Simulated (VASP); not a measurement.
# BH₂ClO: screened Coulomb integrals of an active space by constrained RPA

BH₂ClO, molecule in box, 5 atoms in the cell.

| Functional | Screened Coulomb integral, mean over all pairs of target states (eV) | Bare Coulomb integral, mean over all pairs (eV) | Screened exchange between different states, mean (eV) | Bare exchange between different states, mean (eV) | Time (s) |
|---|---|---|---|---|---|
| LDA | 7.40 | 9.69 | 0.12 | 0.15 | 378 |
| PBE | 7.32 | 9.55 | 0.10 | 0.14 | 329 |
| r2SCAN | 7.61 | 9.71 | 0.11 | 0.14 | 461 |

Limits: the molecule sits in a small periodic box, whose images bear on all the integrals, and no larger one was tried; row 2: another level lies only 0.14 eV from the targets, so small changes of the settings can swap it in.

## Input of the first row

INCAR.step1:
```
ALGO = Normal
EDIFF = 1E-7
ENCUT = 420
GGA = CA
ISMEAR = -1
LASPH = True
LCHARG = False
LWAVE = True
NELM = 150
PREC = Accurate
SIGMA = 0.02
```

INCAR.step2, as INCAR.step1 but for:
```
- ALGO = Normal
- NELM = 150
+ ALGO = Exact
+ LOPTICS = True
+ NBANDS = 129
+ NELM = 1
```

INCAR.step3:
```
ALGO = CRPA
ENCUT = 420
ENCUTGW = 90
GGA = CA
ISMEAR = -1
LASPH = True
LCHARG = False
LOCALIZED_BASIS = BLOCH
LWAVE = False
NBANDS = 132
NCRPA_BANDS = 9 10
NTARGET_STATES = 9 10
PREC = Accurate
PRECFOCK = Fast
SIGMA = 0.02
```

KPOINTS:
```
k-points
0
Gamma
  1 1 1
```

POSCAR:
```
BH2ClO
1.0
    7.7000000000      0.0000000000      0.0000000000
    0.0000000000      7.3100000000      0.0000000000
    0.0000000000      0.0000000000      6.0400000000
O B Cl H
1 1 1 2
Direct
    0.4044026000      0.3688030200      0.4813990100
    0.5657402600      0.4346580000      0.5047102700
    0.6189350600      0.6580779700      0.4164321300
    0.3246103900      0.4535909800      0.4140480100
    0.6753896100      0.3419220300      0.5859519900
```

Commands (each step's output is kept before the next begins):
```
cat potpaw_LDA.64/O_GW/POTCAR potpaw_LDA.64/B_GW/POTCAR potpaw_LDA.64/Cl_GW/POTCAR potpaw_LDA.64/H_GW/POTCAR > POTCAR
cp INCAR.step1 INCAR
mpirun -np 4 vasp_std > vasp.out
cp INCAR.step2 INCAR
mpirun -np 4 vasp_std > vasp.out
cp INCAR.step3 INCAR
mpirun -np 4 vasp_std > vasp.out
```

Changes of the last row against the first:
```
(all steps)
- GGA = CA
+ METAGGA = R2SCAN
+ LMIXTAU = True
- cat potpaw_LDA.64/O_GW/POTCAR potpaw_LDA.64/B_GW/POTCAR potpaw_LDA.64/Cl_GW/POTCAR potpaw_LDA.64/H_GW/POTCAR > POTCAR
+ cat potpaw_PBE.64/O_GW/POTCAR potpaw_PBE.64/B_GW/POTCAR potpaw_PBE.64/Cl_GW/POTCAR potpaw_PBE.64/H_GW/POTCAR > POTCAR
```

VASP 6.6.1 took 378 s on 4 cores (Intel Xeon 6975P-C (Granite Rapids)), a shared host.
